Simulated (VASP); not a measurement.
Level of theory: PBEsol GGA, VASP's PBE PAW potentials (set 64) (plane waves; VASP).

A VASP calculation is set up with these files.

File POSCAR:
```
LiAsF6
1
    2.4744170000     1.4286050000     4.3793780000
   -2.4744170000     1.4286050000     4.3793780000
    0.0000000000    -2.8572110000     4.3793780000
Li As F
1 1 6
Direct
  0.5000000000   0.5000000000   0.5000000000
  0.0000000000   0.0000000000   0.0000000000
  0.8881000000   0.6499770000   0.2292300000
  0.1119000000   0.3500230000   0.7707700000
  0.2292300000   0.8881000000   0.6499770000
  0.7707700000   0.1119000000   0.3500230000
  0.6499770000   0.2292300000   0.8881000000
  0.3500230000   0.7707700000   0.1119000000
```

INCAR:
```
# general
SYSTEM =LiAsF6
PREC   =Accurate
ENCUT  =400
LREAL  =.FALSE.
LASPH  =.TRUE.

# electronic loop
EDIFF  =1E-6
NELM   =100
ALGO   =Normal
LMAXMIX=4

# smearing
ISMEAR =0
SIGMA  =0.01

# functional
GGA    =PS

# ions
ISIF   =2

# output
LWAVE  =.FALSE.
LCHARG =.FALSE.
```

### KPOINTS
```
Automatic mesh
0
Gamma
4 4 4
0 0 0
```

POTCAR, in this order: Li_sv As F (PBE.64 set). Program: vasp_std.

What VASP printed:

File OUTCAR:
```
 ion  position               nearest neighbor table
   1  0.500  0.500  0.500-   3 2.02   4 2.02   5 2.02   6 2.02   7 2.02   8 2.02
   2  0.000  0.000  0.000-   3 1.76   4 1.76   7 1.76   8 1.76   5 1.76   6 1.76
   3  0.888  0.650  0.229-   2 1.76   1 2.02
   4  0.112  0.350  0.771-   2 1.76   1 2.02
   5  0.229  0.888  0.650-   2 1.76   1 2.02
   6  0.771  0.112  0.350-   2 1.76   1 2.02
   7  0.650  0.229  0.888-   2 1.76   1 2.02
   8  0.350  0.771  0.112-   2 1.76   1 2.02
  LATTYP: Found a trigonal (rhomboedric) cell.
 ALAT       =     5.2290155290
 COS(alpha) =     0.5521465605
 Subroutine PRICEL returns:
 Original cell was already a primitive cell.
 Subroutine GETGRP returns: Found  6 space group operations
The static configuration has the point symmetry S_6 .
The dynamic configuration has the point symmetry S_6 .
 Subroutine INISYM returns: Found  6 space group operations
 Subroutine IBZKPT returns following result:
 Found     14 irreducible k-points:

 Following reciprocal coordinates:
            Coordinates               Weight
  0.000000  0.000000  0.000000      1.000000
  0.250000  0.000000  0.000000      6.000000
...
```

OSZICAR:
```
       N       E                     dE             d eps       ncg     rms          rms(c)
DAV:   1     0.343321730289E+03    0.34332E+03   -0.25380E+04   840   0.137E+03
DAV:   2    -0.220180645403E+02   -0.36534E+03   -0.35919E+03  1042   0.359E+02
DAV:   3    -0.409488909204E+02   -0.18931E+02   -0.18860E+02  1172   0.844E+01
DAV:   4    -0.418161680832E+02   -0.86728E+00   -0.86573E+00  1352   0.110E+01
DAV:   5    -0.418386344356E+02   -0.22466E-01   -0.22466E-01  1086   0.127E+00    0.126E+01
DAV:   6    -0.381886033862E+02    0.36500E+01   -0.10363E+01   960   0.208E+01    0.529E+00
DAV:   7    -0.380543652098E+02    0.13424E+00   -0.65911E-01  1008   0.526E+00    0.262E+00
DAV:   8    -0.380225444586E+02    0.31821E-01   -0.12848E-01   978   0.276E+00    0.445E-01
DAV:   9    -0.380227537917E+02   -0.20933E-03   -0.16716E-02   966   0.811E-01    0.224E-01
DAV:  10    -0.380231426732E+02   -0.38888E-03   -0.13973E-03  1200   0.251E-01    0.787E-02
DAV:  11    -0.380231976420E+02   -0.54969E-04   -0.20183E-04   960   0.969E-02    0.159E-02
DAV:  12    -0.380232033225E+02   -0.56805E-05   -0.15469E-05  1096   0.249E-02    0.498E-03
DAV:  13    -0.380232042986E+02   -0.97609E-06   -0.31272E-06   720   0.110E-02
   1 F= -.38023204E+02 E0= -.38023204E+02  d E =-.131879E-53
```

**OUTCAR**
```
------------------------ aborting loop because EDIFF is reached ----------------------------------------
  FORCE on cell =-STRESS in cart. coord.  units (eV):
  Direction    XX          YY          ZZ          XY          YZ          ZX
  --------------------------------------------------------------------------------------
  Total       -7.4635277     -7.4635278     -7.5021459      0.0000001      0.0000006     -0.0000000
  in kB     -128.7377425   -128.7377447   -129.4038642      0.0000021      0.0000098     -0.0000000
  external PRESSURE =    -128.9597838 kB  Pullay stress =       0.0000000 kB
  volume of cell :       92.89
      direct lattice vectors                 reciprocal lattice vectors
     2.474417000  1.428605000  4.379378000     0.202067800  0.116663898  0.076114319
    -2.474417000  1.428605000  4.379378000    -0.202067800  0.116663898  0.076114319
     0.000000000 -2.857211000  4.379378000     0.000000000 -0.233327796  0.076114292
 POSITION                                       TOTAL-FORCE (eV/Angst)
 -----------------------------------------------------------------------------------
      0.00000     -0.00000      6.56907        -0.000000     -0.000000     -0.000000
      0.00000      0.00000      0.00000        -0.000000     -0.000000     -0.000000
      0.58922      1.54235      7.73971        -0.072554      0.168327      0.129014
     -0.58922     -1.54235      5.39843         0.072554     -0.168327     -0.129014
     -1.63032     -0.26090      7.73971        -0.109499     -0.146997      0.129014
      1.63032      0.26090      5.39843         0.109499      0.146997     -0.129014
      1.04110     -1.28145      7.73971         0.182053     -0.021330      0.129014
     -1.04110      1.28145      5.39843        -0.182053      0.021330     -0.129014
 -----------------------------------------------------------------------------------
    total drift:                               -0.000000      0.000000     -0.000000
  FREE ENERGIE OF THE ION-ELECTRON SYSTEM (eV)
  ---------------------------------------------------
  free  energy   TOTEN  =       -38.0232042986 eV

  energy  without entropy=      -38.0232042986  energy(sigma->0) =      -38.02320430
```
(Selected blocks of OUTCAR.)

At this cut-off the stress carries a Pulay error, which pulls relaxed volumes low.

The structure comes from a computed database's LiAsF6 entry (R-3); how it stands against other phases isn't given here. The cell was not relaxed at this level.
